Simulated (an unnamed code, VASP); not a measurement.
This is a calculation of WAu for the unnamed code.

Contents of input.yaml:

```yaml
crystal:
  lattice:
    - [0.0, 2.74797926, 2.74797926]
    - [2.74797926, 0.0, 2.74797926]
    - [2.74797926, 2.74797926, 0.0]
  atoms:
    - { symbol: W, position: [0.0, 0.0, 0.0] }
    - { symbol: Au, position: [0.75, 0.75, 0.75] }
hamiltonian:
  xc: pbe
  pseudopotentials: { kind: paw }
kpoints:
  mp_grid: { grid: [8, 8, 8] }
scf:
  occupations: { method: fermi_dirac, width: 0.05 }
output:
  forces: true
  stress: true
  eigenvalues: true
relax:
  f_tol: 0.01
  max_steps: 40
  cell: { stress_tol: 0.05 }
```

Potentials or basis: unnamed-code PAW.

Run with:

```bash
$ dft run input.yaml --threads 2 --pin off --max-ram 5632MiB --backend cpu --events-out ev --progress --plain --runs-dir out
```

Question: Set up the same calculation for VASP 6.6.1. Potentials there: VASP PAW PBE potentials, release 64 (W_sv_GW, Au_GW).

Answer: As run (the cutoff follows the program's own potentials):

The input INCAR:

```
PREC     = Accurate       # precision mode
ENCUT    = 600            # plane-wave cutoff, eV
EDIFF    = 1E-6           # SCF threshold, eV
ISMEAR   = -1             # smearing method
SIGMA    = 0.05           # smearing width, eV
LREAL    = False          # projectors in reciprocal space
LASPH    = True           # aspherical terms in the spheres
NELM     = 80             # most SCF steps
ALGO     = Normal         # electronic algorithm
ISIF     = 3              # what is computed and relaxed
LWAVE    = False          # write WAVECAR
LCHARG   = False          # write CHGCAR
GGA      = PE             # functional
IBRION   = 2              # ionic algorithm
NSW      = 40             # ionic steps
EDIFFG   = -0.01          # ionic threshold
```

Contents of KPOINTS:

```
Automatic mesh
0
Gamma
  8 8 8
```

Contents of POSCAR:

```
WAu
1.0
    0.0000000000      2.7479792600      2.7479792600
    2.7479792600      0.0000000000      2.7479792600
    2.7479792600      2.7479792600      0.0000000000
W Au
1 1
Direct
    0.0000000000      0.0000000000      0.0000000000
    0.7500000000      0.7500000000      0.7500000000
```

Potentials or basis: VASP PAW PBE potentials, release 64 (W_sv_GW, Au_GW).

The run is started by

```console
$ cat potpaw_PBE.64/W_sv_GW/POTCAR potpaw_PBE.64/Au_GW/POTCAR > POTCAR
$ mpirun -np 1 vasp_std > vasp.out
```

Both were run:

|  | VASP | unnamed code | unnamed code less VASP |
| --- | --- | --- | --- |
| gap on the k mesh at the Fermi level, each at its own relaxed structure (eV) | none | none | - |
| relaxed volume (Å³/atom) | 24.45 | 24.63 | +0.171 |
| relaxed cell length with the largest relative difference (Å) | 4.105 | 4.114 | +0.0095 |
| energy change over the relaxation (meV/atom) | -314 | -335 | -21.2 |

A gap of «none» marks a metal or a gap that the smearing closes. The two sets of potentials don't hold the same shells in valence.

Caveats: the volume moved by over 15 %; the plane-wave basis is chosen anew once the cell has moved, so the energies of steps on either side of that aren't comparable (unnamed code). The runs have no spin-orbit coupling, so splittings on Au, W are missing.

How long it took:

- unnamed code: 8.8 s of wall time on 2 threads of an Intel Xeon 6975P-C (Granite Rapids), started by `dft run input.yaml --threads 2 --pin off --max-ram 5632MiB --backend cpu --events-out ev --progress --plain --runs-dir out`.

Each run was timed once on a host shared with other jobs, which can slow it. The unnamed code's time covers its whole relaxation, of 7 steps. The unnamed code was a development build.
